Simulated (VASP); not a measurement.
# Cu5BN in VASP: further runs, part 2 of 2

VASP 6.6.1. The steps go on from the part before.

## (4) Relaxation of the atoms, PBE+TS

The input, INCAR:

```
SYSTEM = Cu5BN
ALGO = Normal
EDIFF = 1E-6
EDIFFG = -0.01
ENCUT = 450
GGA = PE
IBRION = 2
ISIF = 2
ISMEAR = 0
IVDW = 2
LASPH = .TRUE.
LCHARG = .FALSE.
LREAL = .FALSE.
LWAVE = .FALSE.
NELM = 80
NSW = 40
PREC = Accurate
SIGMA = 0.1
```

The input, KPOINTS:

```
k-points
0
G
  14 14 1
  0 0 0
```

The input, POSCAR:

```
Cu5BN
1.0
    2.5040000000      0.0000000000      0.0000000000
    1.2520000000      2.1685276111      0.0000000000
    0.0000000000      0.0000000000     30.0000000000
Cu N B
5 1 1
Direct
    0.6666666667      0.6666666667      0.1333333333
    0.3333333333      0.3333333333      0.2029040408
    0.0000000000      0.0000000000      0.2724747482
    0.6666666667      0.6666666667      0.3420454556
    0.3333333333      0.3333333333      0.4116161631
    0.3333333333      0.3333333333      0.5182828297
    0.0000000000      0.0000000000      0.5182828297
```

Launch:

```console
$ cat potpaw_PBE.64/Cu/POTCAR potpaw_PBE.64/N/POTCAR potpaw_PBE.64/B/POTCAR > POTCAR
$ mpirun -np 1 vasp_std > vasp.out
```

It took 21 min on 1 thread of Intel Xeon 6975P-C (Granite Rapids), shared host; peak memory 0.3 GiB.

Results (log left out):

```
Free energy                  : -37.9077 eV
Energy gained by relaxing    : 1.3 meV/atom
Ionic steps                  : 16
Largest force after relaxing : 0.008 eV/Å
Band gap on the k mesh       : none (metal or under the smearing width)
Hirshfeld charges            : Cu -0.01, +0.01, -0.00; N -0.21; B +0.19 e
Dispersion energy per atom   : -0.382 eV
```

Forces in eV/Å, atoms in the order of the input:
```
Cu   0.000  0.000  0.001
Cu   0.000  0.000  0.007
Cu   0.000  0.000  0.000
Cu   0.000  0.000  0.004
Cu   0.000  0.000 -0.002
N    0.000  0.000 -0.008
B    0.000  0.000 -0.002
```

The path:
```
step  energy change (eV)  largest force (eV/Å)  pressure (GPa)
   1              0.0000                0.1577           -1.29
   2             -0.0022                0.1053           -1.26
   3             -0.0029                0.1532           -1.24
   4             -0.0045                0.1112           -1.18
   5             -0.0067                0.1190           -1.03
   6             -0.0066                0.1227           -0.98
   7             -0.0082                0.0940           -0.89
   8             -0.0090                0.0449           -0.68
   9             -0.0090                0.0405           -0.70
  10             -0.0090                0.0397           -0.71
  11             -0.0092                0.0206           -0.70
  12             -0.0092                0.0170           -0.70
  13             -0.0093                0.0165           -0.69
  14             -0.0094                0.0133           -0.70
  15             -0.0094                0.0140           -0.69
  16             -0.0094                0.0081           -0.70
```

Final structure:
```yaml
crystal:
  lattice:
    - [2.50400, 0.00000, 0.00000]
    - [1.25200, 2.16853, 0.00000]
    - [0.00000, 0.00000, 30.00000]
  atoms:
    - { symbol: Cu, position: [0.66667, 0.66667, 0.13513] }
    - { symbol: Cu, position: [0.33333, 0.33333, 0.20441] }
    - { symbol: Cu, position: [0.00000, 0.00000, 0.27260] }
    - { symbol: Cu, position: [0.66667, 0.66667, 0.34070] }
    - { symbol: Cu, position: [0.33333, 0.33333, 0.40967] }
    - { symbol: N, position: [0.33333, 0.33333, 0.51832] }
    - { symbol: B, position: [0.00000, 0.00000, 0.51811] }
```

Levels at points of the mesh, in eV from the Fermi level:
| k point | band 28 | band 29 | band 30 | band 31 | band 32 | band 33 | band 34 | band 35 | band 36 | band 37 |
| --- | --- | --- | --- | --- | --- | --- | --- | --- | --- | --- |
| (0.00, 0.00, 0.00) | -1.95 | -1.95 | -1.72 | -1.72 | -1.62 | -1.62 | -1.02 | -0.35 | 3.49 | 4.28 |
| (0.50, 0.00, 0.00) | -1.36 | -1.31 | -0.42 | 0.52 | 1.13 | 1.46 | 1.59 | 3.07 | 4.49 | 5.26 |

Caveat: the cutoff is under 1.25 times the usual one of these potentials, so pressure, stress and relaxed cells hold a basis-set (Pulay) error; atom-pairwise D2, TS and ULG terms overbind metals; the run has no spin polarisation. With open d or f shells a metallic result of PBE can be an artefact of self-interaction; +U or a hybrid may open a gap.

## (5) Relaxation of the atoms, optB86b-vdW

The input, INCAR:

```
SYSTEM = Cu5BN
PREC = Accurate ; ENCUT = 450
EDIFF = 1E-6 ; ISMEAR = 0
SIGMA = 0.1 ; LREAL = .False.
LASPH = .True. ; NELM = 80
ALGO = Normal ; ISIF = 2
LWAVE = .False. ; LCHARG = .False.
GGA = MK ; LUSE_VDW = .True.
AGGAC = 0.0 ; PARAM1 = 0.1234
PARAM2 = 1.0 ; IBRION = 2
NSW = 60 ; EDIFFG = -0.01
```

The input, KPOINTS:

```
Automatic mesh
0
Gamma
  14 14 1
  0 0 0
```

POSCAR is that of step 4.

Launch:

```console
$ cat potpaw_PBE.64/Cu/POTCAR potpaw_PBE.64/N/POTCAR potpaw_PBE.64/B/POTCAR > POTCAR
$ mpirun -np 1 vasp_std > vasp.out
```

It took 13 min on 1 thread of Intel Xeon Platinum 8259CL at 2.50GHz (Skylake/Cascade Lake), shared host; peak memory 0.66 GiB.

The run converged. Its results:

```yaml
Free_energy: -19.1714 eV
Energy_gained_by_relaxing: 0.0 meV/atom
Ionic_steps: 3
Largest_force_after_relaxing: 0.007 eV/Å
Band_gap_on_the_k_mesh: none (metal or under the smearing width)
```

Forces on the atoms (eV/Å):
```
Cu   0.000  0.000 -0.007
Cu   0.000  0.000  0.007
Cu   0.000  0.000  0.006
Cu   0.000  0.000  0.000
Cu   0.000  0.000  0.007
N    0.000  0.000 -0.007
B    0.000  0.000 -0.006
```

Step by step:
| step | energy change (eV) | largest force (eV/Å) | pressure (GPa) |
| --- | --- | --- | --- |
| 1 | 0.0000 | 0.0940 | 0.59 |
| 2 | -0.0003 | 0.0317 | 0.56 |
| 3 | -0.0003 | 0.0072 | 0.55 |

Final structure:
```
Cu N B
1.0
     2.50400    0.00000    0.00000
     1.25200    2.16853    0.00000
     0.00000    0.00000   30.00000
Cu N B
5 1 1
Direct
  0.66667 0.66667 0.13332
  0.33333 0.33333 0.20292
  0.00000 0.00000 0.27248
  0.66667 0.66667 0.34204
  0.33333 0.33333 0.41163
  0.33333 0.33333 0.51839
  0.00000 0.00000 0.51817
```

Levels at points of the mesh, in eV from the Fermi level:
```csv
k point,band 30,band 31,band 32,band 33,band 34,band 35
"(0.00, 0.00, 0.00)",-1.73,-1.73,-1.64,-1.64,-1.03,-0.37
"(0.50, 0.00, 0.00)",-0.34,0.55,1.15,1.48,1.62,3.09
```

Caveat: the cutoff is under 1.25 times the usual one of these potentials, so pressure, stress and relaxed cells hold a basis-set (Pulay) error; the PAW data sets were made with another functional, which shifts forces and pressure a little; the run has no spin polarisation.

## (6) Overview

```tsv
level	gap on the mesh (eV)	largest force (eV/Å)
PBE+D3(BJ)	none	0.01
rev-vdW-DF2	none	-
PBE+TS	none	0.01
optB86b-vdW	none	0.01
```

Alike in all rows: task relaxation of the atoms; potentials or basis VASP PAW PBE potentials, release 64 (Cu, N, B); no spin polarisation; cell atoms relaxed; k mesh 14 × 14 × 1; cutoff (eV) 450; smearing gaussian 0.1 eV.

Caveats: the cutoff is under 1.25 times the usual one of these potentials, so pressure, stress and relaxed cells hold a basis-set (Pulay) error; the run has no spin polarisation; the PAW data sets were made with another functional, which shifts forces and pressure a little (some runs); atom-pairwise D2, TS and ULG terms overbind metals (some runs).

Absolute energies hang on the potentials; compare differences alone.
